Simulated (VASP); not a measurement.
# Os12F (a cell with a defect) in VASP: further runs

The runs below take Os12F (a cell with a defect) through single point, with PBEsol.

All numbers are computed with VASP 6.6.1; they aren't measurements. Logs are shortened: lines on timing, memory, paths and dates and some standing lists are left out, and cuts for length are marked.

## 1. The cell of the first run

The cell holds a defect, 13 atoms: a = 5.480 Å, b = 8.220 Å, c = 4.326 Å, α = 90.00°, β = 90.00°, γ = 120.00°.

## 2. Single point, PBEsol

INCAR reads:

```
SYSTEM = Os12F
ALGO = Normal ; EDIFF = 1E-7
ENCUT = 520 ; GGA = PS
ISIF = 2 ; ISMEAR = -1
LASPH = .TRUE. ; LCHARG = .TRUE.
LELF = .TRUE. ; LREAL = .FALSE.
LVHAR = .TRUE. ; LWAVE = .FALSE.
NBANDS = 64 ; NELM = 80
PREC = Accurate ; SIGMA = 0.15
```

KPOINTS reads:

```
k-points
0
G
  2 2 3
  0 0 0
```

POSCAR reads:

```
Os12F
1.0
    5.4800000000      0.0000000000      0.0000000000
   -4.1100000000      7.1187290000      0.0000000000
    0.0000000000      0.0000000000      4.3264600000
Os F
12 1
Direct
    0.0043976969      0.0086724936     -0.0296118361
    0.1547106286      0.2187821423      0.4846028112
    0.0079833275      0.3397834982     -0.0057482020
    0.1689735463      0.5601229455      0.4795010130
    0.0080908438      0.6652440749     -0.0431563250
    0.2193499294      0.9173800449      0.5128507454
    0.5096182245      0.0068487677     -0.0001453461
    0.6840264953      0.2236665013      0.4824547124
    0.4951930580      0.3280824607      0.0093949322
    0.6296011558      0.5083332953      0.5248761322
    0.4865342104      0.6629304331     -0.0395419971
    0.6471991610      0.9062826743      0.5111347676
    0.8270390225      0.7630079682      0.3731632923
```

Potentials or basis: VASP PAW PBE potentials, release 64 (Os, F).

Run with:

```bash
> cat potpaw_PBE.64/Os/POTCAR potpaw_PBE.64/F/POTCAR > POTCAR
> mpirun -np 1 vasp_std > vasp.out
```

OUTCAR:

```text
SYSTEM = Os12F
   EDIFF = 1E-7
   ENCUT = 520
   GGA = PS
   ISIF = 2
   ISMEAR = -1
   LASPH = .TRUE.
   LREAL = .FALSE.
   NELM = 80
   PREC = Accurate

 ion  position               nearest neighbor table
   1  0.004  0.009  0.970-  13 2.47   2 2.58   6 2.60  12 2.62   9 2.66   2 2.68   7 2.71   3 2.71
                             7 2.78   5 2.83  11 2.84   6 2.89  12 2.89
   2  0.155  0.219  0.485-  10 2.50   1 2.58   8 2.60   9 2.62   3 2.63   6 2.68   1 2.68  12 2.68
                             3 2.70   4 2.77   9 2.79   8 2.88
   3  0.008  0.340  0.994-   8 2.61   4 2.62   2 2.63  11 2.64   5 2.68   8 2.70   2 2.70   1 2.71
                             9 2.72   4 2.72   7 2.73   9 2.76
   4  0.169  0.560  0.480-   5 2.56  11 2.57   3 2.62  11 2.70   8 2.71   5 2.72   3 2.72  12 2.74
                             2 2.77  10 2.77  10 2.77   6 2.81
   5  0.008  0.665  0.957-  13 2.38   4 2.56  10 2.60  11 2.63   6 2.63   3 2.68   4 2.72   7 2.78
                             9 2.80   1 2.83  11 2.85   6 3.00  10 3.05
   6  0.219  0.917  0.513-  13 1.97  12 2.39   7 2.52   8 2.54   1 2.60   7 2.61   5 2.63   2 2.68
                             4 2.81   1 2.89   5 3.00  12 3.09  10 3.30
   7  0.510  0.007  1.000-   6 2.52  12 2.52   8 2.60  12 2.60   6 2.61   9 2.68   1 2.71   8 2.72
                             3 2.73  11 2.77   1 2.78   5 2.78
   8  0.684  0.224  0.482-  10 2.51  12 2.52   6 2.54   7 2.60   2 2.60   3 2.61   9 2.62   3 2.70
                             4 2.71   7 2.72   9 2.81   2 2.88
   9  0.495  0.328  0.009-  10 2.46  10 2.57   2 2.62   8 2.62   1 2.66   7 2.68   3 2.72   3 2.76
                            11 2.78   2 2.79   5 2.80   8 2.81
  10  0.630  0.508  0.525-  13 1.93   9 2.46   2 2.50   8 2.51   9 2.57  11 2.60   5 2.60   4 2.77
                             4 2.77  11 3.03   5 3.05  12 3.22   6 3.30
  11  0.487  0.663  0.960-  13 2.41   4 2.57  10 2.60  12 2.61   5 2.63   3 2.64   4 2.70   7 2.77
                             9 2.78   1 2.84   5 2.85  12 2.95  10 3.03
  12  0.647  0.906  0.511-  13 1.97   6 2.39   8 2.52   7 2.52   7 2.60  11 2.61   1 2.62   2 2.68
                             4 2.74   1 2.89  11 2.95   6 3.09  10 3.22
  13  0.827  0.763  0.373-  10 1.93   6 1.97  12 1.97   5 2.38  11 2.41   1 2.47

  LATTYP: Found a simple monoclinic cell.
 ALAT       =     5.4800000000
 B/A-ratio  =     0.7895000000
 C/A-ratio  =     1.3228756879
 COS(beta)  =    -0.1889822319

  Lattice vectors:

 A1 = (   5.4800000000,   0.0000000000,   0.0000000000)
 A2 = (   0.0000000000,   0.0000000000,   4.3264600000)
 A3 = (  -1.3700000000,  -7.1187290000,   0.0000000000)

Analysis of symmetry for initial positions (statically):
=====================================================================
 Subroutine PRICEL returns:
 Original cell was already a primitive cell.

[... 145 lines left out ...]
     AMIX     =   0.40;   BMIX     =  1.00
     AMIX_MAG =   1.60;   BMIX_MAG =  1.00
  volume/ion in A,a.u.               =      12.98        87.61
  Fermi-wavevector in a.u.,A,eV,Ry     =   1.388615  2.624103 26.235474  1.928253
  Thomas-Fermi vector in A             =   2.512725
   LORBIT       =      0    0 simple, 1 ext, 2 COOP (PROOUT), +10 PAW based schemes
   GGA     = PS    functional components
   LHFCALC =     F    Hartree Fock is set to
   AEXX    =    0.0000 exact exchange contribution
   IVDW    =     0    specifies the selected vdW correction
   LEPSILON=     F    determine dielectric tensor
   LRPA    =     F    only Hartree local field effects (RPA)
 non-spin polarized calculation
  energy-cutoff  :      520.00
  volume of cell :      168.78
 maximum number of plane-waves:      4560
 NGX is ok and might be reduce to    42
   NGX = 21   NGY = 31   NGZ = 17

 number of electron     103.0000001 magnetization

 Free energy of the ion-electron system (eV)
  ---------------------------------------------------
  ext. energy  EPLUGINS =         0.00000000
  ---------------------------------------------------
  free energy    TOTEN  =      -143.58717156 eV

  energy without entropy =     -142.96056510  energy(sigma->0) =     -143.27386833

 E-fermi :   9.9274     XC(G=0): -14.2705

 val. band max:        9.9203019488   @ k =   0.5000   0.0000   0.3333
 cond. band min:       9.9458085872   @ k =   0.0000   0.0000   0.0000
 fundamental gap:      0.0255066384
 Fermi energy:         9.9273609999

 k-point     1 :       0.0000    0.0000    0.0000
  band No.  band energies     occupation
      1     -18.6760      2.00000
      2      -2.0230      2.00000
      3      -1.5590      2.00000
      4      -1.1088      2.00000
      5      -1.0210      2.00000
      6       1.9944      2.00000
[... 517 lines left out ...]
     62      11.9051      0.00000
     63      12.0070      0.00000
 [bands above 63 left out]

------------------------ aborting loop because EDIFF is reached ----------------------------------------

  FORCE on cell =-STRESS in cart. coord.  units (eV):
  Direction    XX          YY          ZZ          XY          YZ          ZX
  --------------------------------------------------------------------------------------
  -------------------------------------------------------------------------------------
  Total       27.5032632     33.6055305     27.5377065      0.5117717     -0.7147674     -0.2683346
  in kB      261.0833012    319.0109761    261.4102650      4.8581520     -6.7851528     -2.5472501
  external PRESSURE =     280.5015141 kB  Pullay stress =       0.0000000 kB

 VOLUME and BASIS-vectors are now :
 -----------------------------------------------------------------------------
  energy-cutoff  :      520.00
  volume of cell :      168.78
      direct lattice vectors                 reciprocal lattice vectors
     5.480000000  0.000000000  0.000000000     0.182481752  0.105355886  0.000000000
    -4.110000000  7.118729000  0.000000000     0.000000000  0.140474514  0.000000000
     0.000000000  0.000000000  4.326460000     0.000000000  0.000000000  0.231135848

 POSITION                                       TOTAL-FORCE (eV/Angst)
 -----------------------------------------------------------------------------------
     -0.01154      0.06174      4.19835         0.040488     -0.052622      0.002672
     -0.05138      1.55745      2.09661        -0.001615     -0.040290      0.016770
     -1.35276      2.41883      4.30159        -0.022370      0.010164      0.025333
     -1.37613      3.98736      2.07454         0.014888      0.015997      0.001186
     -2.68982      4.73569      4.13975         0.030880     -0.008312     -0.023790
     -2.56839      6.53058      2.21883         0.177533      0.152952      0.058218
      2.76456      0.04875      4.32583        -0.036545     -0.006652      0.025540
      2.82920      1.59222      2.08732        -0.000516     -0.014277     -0.040160
      1.36524      2.33553      0.04065         0.022357     -0.010739      0.008722
      1.36096      3.61869      2.27086        -0.059031     -0.340112      0.118033
     -0.05844      4.71922      4.15538         0.017113      0.061138      0.042468
     -0.17817      6.45158      2.21140        -0.194863      0.157897      0.045004
      1.39621      5.43165      1.61448         0.011680      0.074856     -0.279996
 -----------------------------------------------------------------------------------
    total drift:                               -0.000387      0.000062     -0.000269

  FREE ENERGIE OF THE ION-ELECTRON SYSTEM (eV)
  ---------------------------------------------------
  free  energy   TOTEN  =      -143.5871715570 eV

  energy  without entropy=     -142.9605651037  energy(sigma->0) =     -143.27386833
```

OSZICAR:

```text
N       E                     dE             d eps       ncg     rms          rms(c)
DAV:   1     0.924468422300E+03    0.92447E+03   -0.48482E+04  1024   0.157E+03
DAV:   2    -0.496814689943E+02   -0.97415E+03   -0.93729E+03  1032   0.573E+02
DAV:   3    -0.146235924475E+03   -0.96554E+02   -0.90972E+02  1400   0.125E+02
[... 14 lines left out ...]
DAV:  18    -0.143587172814E+03    0.45029E-05   -0.63824E-06  1600   0.160E-02    0.723E-03
DAV:  19    -0.143587172342E+03    0.47182E-06   -0.10501E-06  1368   0.605E-03    0.544E-03
DAV:  20    -0.143587171845E+03    0.49791E-06   -0.26232E-07   728   0.330E-03    0.372E-03
DAV:  21    -0.143587171654E+03    0.19065E-06   -0.10010E-07   704   0.243E-03    0.264E-03
DAV:  22    -0.143587171557E+03    0.96909E-07   -0.46283E-08   704   0.140E-03
   1 F= -.14358717E+03 E0= -.14327387E+03  d E =-.626606E+00
```

stdout:

```text
POSCAR found type information on POSCAR OsF
 POSCAR found :  2 types and      13 ions
 scaLAPACK will be used
 -----------------------------------------------------------------------------
|                                                                             |
|                                                                             |
|     You enforced a specific xc type in the INCAR file but a different       |
|     I HOPE YOU KNOW WHAT YOU ARE DOING!                                     |
|                                                                             |
 -----------------------------------------------------------------------------

 LDA part: xc-table for (Slater+PW92), standard interpolation
 POSCAR, INCAR and KPOINTS ok, starting setup
 FFT: planning ... GRIDC
 FFT: planning ... GRID_SOFT
 FFT: planning ... GRID
 WAVECAR not read
 entering main loop
```

It took 3.1 min on 1 thread of Intel Xeon Platinum 8259CL at 2.50GHz (Skylake/Cascade Lake), shared host; peak memory 0.3 GiB.

Results:

```
Free energy            : -143.5872 eV
Pressure               : 28.1 GPa
Largest force          : 0.365 eV/Å
Band gap on the k mesh : zero (an odd number of electrons rules out a gap without spin polarisation)
```

Forces in eV/Å, atoms in the order of the input:
```
Os   0.040 -0.053  0.003
Os  -0.002 -0.040  0.017
Os  -0.022  0.010  0.025
Os   0.015  0.016  0.001
Os   0.031 -0.008 -0.024
Os   0.178  0.153  0.058
Os  -0.037 -0.007  0.026
Os  -0.001 -0.014 -0.040
Os   0.022 -0.011  0.009
Os  -0.059 -0.340  0.118
Os   0.017  0.061  0.042
Os  -0.195  0.158  0.045
F    0.012  0.075 -0.280
```

Stress tensor (GPa, compression positive):
```
26.11  0.49 -0.25
 0.49 31.90 -0.68
-0.25 -0.68 26.14
```

Caveat: the k points lie up to 0.58 Å⁻¹ apart, too coarse for converged energies and pressures of a metal; the PAW data sets were made with another functional, which shifts forces and pressure a little; spin-orbit coupling is left out, which moves the levels of the heavy elements; an odd number of electrons without spin polarisation forces a metal; a magnetic or distorted state may lie lower.

## 3. Single point, PBEsol

INCAR reads:

```
SYSTEM = Os12F
PREC = Accurate
ENCUT = 520
EDIFF = 1E-6
ISMEAR = -1
SIGMA = 0.15
LREAL = .FALSE.
LASPH = .TRUE.
NELM = 80
ALGO = Normal
ISIF = 2
LWAVE = .FALSE.
LCHARG = .TRUE.
GGA = PS
LELF = .TRUE.
LVHAR = .TRUE.
NBANDS = 64
```

KPOINTS reads:

```
Automatic mesh
0
G
  2 2 3
  0 0 0
```

POSCAR reads:

```
Os12F
1.0
    5.4800000000      0.0000000000      0.0000000000
   -4.1100000000      7.1187290000      0.0000000000
    0.0000000000      0.0000000000      4.3264600000
Os F
12 1
Direct
    0.0241494981      0.0192309610     -0.0214725203
    0.1506751816      0.2124817506      0.4856857569
   -0.0175022345      0.3311405730     -0.0200857052
    0.1688950709      0.5649744498      0.4867027547
    0.0038078614      0.6708922337     -0.0721143845
    0.2210678328      0.9263872807      0.5312888597
    0.5201475814      0.0117296220      0.0055703739
    0.6951278340      0.2290998857      0.4847612136
    0.4971275324      0.3216444958      0.0179361418
    0.6191783051      0.5062280078      0.5267354835
    0.4749988390      0.6555945591     -0.0450946039
    0.6528805694      0.8970281071      0.5119427893
    0.8782417659      0.7599671233      0.3207703296
```

Potentials or basis: VASP PAW PBE potentials, release 64 (Os, F).

Run with:

```bash
> cat potpaw_PBE.64/Os/POTCAR potpaw_PBE.64/F/POTCAR > POTCAR
> mpirun -np 1 vasp_std > vasp.out
```

OUTCAR:

```text
SYSTEM = Os12F
   PREC = Accurate
   ENCUT = 520
   EDIFF = 1E-6
   ISMEAR = -1
   LREAL = .FALSE.
   LASPH = .TRUE.
   NELM = 80
   ISIF = 2
   GGA = PS

 ion  position               nearest neighbor table
   1  0.024  0.019  0.979-  13 2.38   6 2.51   2 2.54   9 2.55   2 2.59  12 2.68   3 2.69   7 2.73
                             7 2.75   5 2.82   6 2.88  12 2.90  11 3.00
   2  0.151  0.212  0.486-  10 2.50   1 2.54   8 2.57   6 2.57   1 2.59   9 2.61  12 2.67   3 2.70
                             3 2.74   9 2.83   4 2.85   8 2.92
   3  0.982  0.331  0.980-   8 2.54   8 2.58   7 2.58   9 2.63  11 2.69   1 2.69   2 2.70   4 2.71
                             2 2.74   5 2.75   4 2.75   9 2.86
   4  0.169  0.565  0.487-   5 2.45  11 2.49   8 2.68  12 2.69   3 2.71  11 2.72  10 2.75   3 2.75
                            10 2.81   6 2.85   2 2.85   5 2.87
   5  0.004  0.671  0.928-  13 2.10   4 2.45   6 2.50  10 2.54  11 2.65   3 2.75   1 2.82   7 2.84
                            11 2.84   9 2.85   4 2.87  10 3.18   6 3.18
[... 744 lines left out ...]

  FORCE on cell =-STRESS in cart. coord.  units (eV):
  Direction    XX          YY          ZZ          XY          YZ          ZX
  --------------------------------------------------------------------------------------
  -------------------------------------------------------------------------------------
  Total       27.4369484     35.1620942     36.5070724      5.0479005      3.5390192      0.2450130
  in kB      260.4537877    333.7871429    346.5547681     47.9187698     33.5952428      2.3258623
  external PRESSURE =     313.5985662 kB  Pullay stress =       0.0000000 kB

 VOLUME and BASIS-vectors are now :
 -----------------------------------------------------------------------------
  energy-cutoff  :      520.00
  volume of cell :      168.78
      direct lattice vectors                 reciprocal lattice vectors
     5.480000000  0.000000000  0.000000000     0.182481752  0.105355886  0.000000000
    -4.110000000  7.118729000  0.000000000     0.000000000  0.140474514  0.000000000
     0.000000000  0.000000000  4.326460000     0.000000000  0.000000000  0.231135848

 POSITION                                       TOTAL-FORCE (eV/Angst)
 -----------------------------------------------------------------------------------
      0.05330      0.13690      4.23356        -1.534852     -1.231657     -0.068679
     -0.04760      1.51260      2.10130        -0.302952      1.242689     -0.116906
      4.02310      2.35730      4.23956         1.975520      1.849639      1.291929
     -1.39650      4.02190      2.10570         0.410684     -1.244241     -2.178178
     -2.73650      4.77590      4.01446         0.085998     -0.789654      1.201469
     -2.59600      6.59470      2.29860         3.024380      0.937115     -0.271552
      2.80220      0.08350      0.02410         0.263798     -1.346803      0.033782
      2.86770      1.63090      2.09730        -0.497906     -1.118507     -0.053235
      1.40230      2.28970      0.07760        -0.778729      1.300870     -0.728808
      1.31250      3.60370      2.27890        -0.300865      1.003264     -0.399470
     -0.09150      4.66700      4.13136         0.363109      0.585094      1.292575
     -0.10900      6.38570      2.21490        -0.433133      0.154054     -0.178380
      1.68930      5.41000      1.38780        -2.275053     -1.341863      0.175453
 -----------------------------------------------------------------------------------
    total drift:                               -0.000464      0.000219      0.000032

  FREE ENERGIE OF THE ION-ELECTRON SYSTEM (eV)
  ---------------------------------------------------
  free  energy   TOTEN  =      -142.5251058563 eV

  energy  without entropy=     -141.8460778626  energy(sigma->0) =     -142.18559186
```

Run time: 3 min. Hardware: 1 thread of Intel Xeon Platinum 8259CL at 2.50GHz (Skylake/Cascade Lake), shared host; peak memory 0.3 GiB.

Results:

```
Free energy            : -142.5251 eV
Pressure               : 31.4 GPa
Largest force          : 3.178 eV/Å
Band gap on the k mesh : zero (an odd number of electrons rules out a gap without spin polarisation)
```

Forces on the atoms (eV/Å):
```
Os  -1.535 -1.232 -0.069
Os  -0.303  1.243 -0.117
Os   1.976  1.850  1.292
Os   0.411 -1.244 -2.178
Os   0.086 -0.790  1.201
Os   3.024  0.937 -0.272
Os   0.264 -1.347  0.034
Os  -0.498 -1.119 -0.053
Os  -0.779  1.301 -0.729
Os  -0.301  1.003 -0.399
Os   0.363  0.585  1.293
Os  -0.433  0.154 -0.178
F   -2.275 -1.342  0.175
```

Stress tensor (GPa, compression positive):
```
26.05  4.79  0.23
 4.79 33.38  3.36
 0.23  3.36 34.66
```

Caveat: the k points lie up to 0.58 Å⁻¹ apart, too coarse for converged energies and pressures of a metal; the PAW data sets were made with another functional, which shifts forces and pressure a little; spin-orbit coupling is left out, which moves the levels of the heavy elements; an odd number of electrons without spin polarisation forces a metal; a magnetic or distorted state may lie lower.

(Continued in part 2 of 2.)
